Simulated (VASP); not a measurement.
```
BP
1.0
    0.00000     2.27315     2.27315
    2.27315     0.00000     2.27315
    2.27315     2.27315     0.00000
B P
1 1
Direct
  0.00000   0.00000   0.00000
  0.25000   0.25000   0.25000
```

Level of theory: PBE GGA, VASP's PBE PAW potentials (set 64) (plane waves; VASP). Settings: 600 eV cut-off, 10×10×10 Γ-centred mesh, Gaussian smearing of 0.050 eV, potentials B P.

Stress in GPa, positive for a compressed cell; the cube axes lie along x, y and z, and the ions stay on their sites.

```json
[
 {"strain": "none", "σxx": "0.00", "σyy": "0.00", "σzz": "0.00"},
 {"strain": "εxx = -1.0 %, εyy = -1.0 %", "σxx": "4.31", "σyy": "4.31", "σzz": "1.54"},
 {"strain": "εxx = +1.0 %, εyy = +1.0 %", "σxx": "-3.96", "σyy": "-3.96", "σzz": "-1.38"},
 {"strain": "εxx = -0.5 %, εzz = -0.5 %", "σxx": "2.11", "σyy": "0.75", "σzz": "2.11"}
]
```

Problem. Fit C11 and C12 to these rows, and predict the stress for εxx = -2.0 %.

Solution. Least squares on Δσ_i = −C11 ε_i − C12 (ε_j + ε_k) over all components shown gives C11 = 341 GPa and C12 = 73 GPa, and so σxx, σyy, σzz = 6.82, 1.46, 1.46 GPa. The run gave 6.95, 1.62, 1.62 GPa; the difference holds the non-linear terms and numerical noise.

Left out are shears, moved atoms, failed runs and, from the fit, strains over 2.5 %.

The compound is BP in the zinc blende structure.
